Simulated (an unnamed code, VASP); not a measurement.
Two plane-wave programs on MoWSe3S (an interface model)

```xyz
6
Lattice="3.2177 0.0000 0.0000 -1.6088 2.7866 0.0000 0.0000 0.0000 24.7600" Properties=species:S:1:pos:R:3 pbc="T T T"
Se    1.6088    0.9289    7.5000
Se    1.6088    0.9289   10.8600
Se    0.0000    1.8577   17.2600
W     0.0000    1.8577    9.1800
S     0.0000    1.8577   14.0600
Mo    1.6088    0.9289   15.5900
```

Alike in both runs: task relaxation of the atoms; functional PBEsol; dispersion D4; k mesh 12 × 12 × 1; occupations gaussian, width 0.04 eV; no spin polarisation.

|  | VASP | unnamed code |
| --- | --- | --- |
| version | VASP 6.6.1 | unnamed code |
| potentials or method | VASP PAW PBE potentials, release 64 (Se, W_sv, S, Mo_sv) | scalar-relativistic, plane waves, PAW |
| plane-wave cutoff (eV) | 520 | 420 |
| valence electrons in the cell | 52 | 82 |

VASP gave:

```
gap on the k mesh at the Fermi level, each at its own relaxed structure (eV) : 0.78
energy change over the relaxation (meV/atom)                                 : -5
```

Question: What did the unnamed code give for the same quantities?

Answer: gap on the k mesh at the Fermi level, each at its own relaxed structure (eV): 0.75; energy change over the relaxation (meV/atom): -5.

The two sets of potentials don't hold the same shells in valence. The unnamed code warned: «pseudo_functional_mismatch».

Caveats: spin-orbit coupling is left out, which moves the levels of the heavy elements.

Run times:

|  | VASP | unnamed code |
| --- | --- | --- |
| wall time | not given | 44 s |
| run on | 1 core | 2 threads |
| processor | Intel Xeon 6975P-C (Granite Rapids) | Intel Xeon Platinum 8375C (Ice Lake) |
| launch command | `mpirun -np 1 vasp_std > vasp.out` | `dft run input.yaml --threads 2 --pin off --max-ram 5120MiB --backend cpu --events-out ev --progress --plain --runs-dir out` |

Each time is that of a single run on a shared host, so it is rough. The unnamed code's time covers its whole relaxation, of 5 steps. The unnamed code was a development build.
